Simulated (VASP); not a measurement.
These are r2SCAN meta-GGA, VASP's PBE PAW potentials (set 64) (plane waves; VASP) values and carry that method's errors.

The input files of a VASP run:

**INCAR**
```
SYSTEM = AlSb
PREC = Accurate
ENCUT = 400
EDIFF = 1E-6
NELM = 100
ALGO = Normal
LREAL = .FALSE.
LASPH = .TRUE.
ISMEAR = 0
SIGMA = 0.05
METAGGA = R2SCAN
LMIXTAU = .TRUE.
LMAXMIX = 4
LWAVE = .FALSE.
LCHARG = .FALSE.
IBRION = 2
ISIF = 3
NSW = 60
EDIFFG = -0.01
```

### POSCAR
```
AlSb
1
   -0.0000000000     3.0914156127     3.0914156127
    3.0914156127    -0.0000000000     3.0914156127
    3.0914156127     3.0914156127     0.0000000000
Al Sb
1 1
Direct
  0.0000000000   0.0000000000   0.0000000000
  0.2500000000   0.2500000000   0.2500000000
```

File KPOINTS:
```
kpoints
0
gamma
 7 7 7
```

POTCAR, in this order: Al Sb (PBE.64 set). Program: vasp_std.

Question: What will the output report for the number of irreducible k-points (NKPTS), largest plane-wave count, number of space-group operations, FFT grid (NGX, NGY, NGZ)?

Answer: 
```json
{
  "number of irreducible k-points (NKPTS)": "20",
  "largest_plane_wave_count": "1086",
  "number_of_space_group_operations": "24",
  "FFT grid (NGX, NGY, NGZ)": "30 × 30 × 30"
}
```

The compound is AlSb in the zinc blende structure. It was relaxed first. The start is the result of an earlier pass.
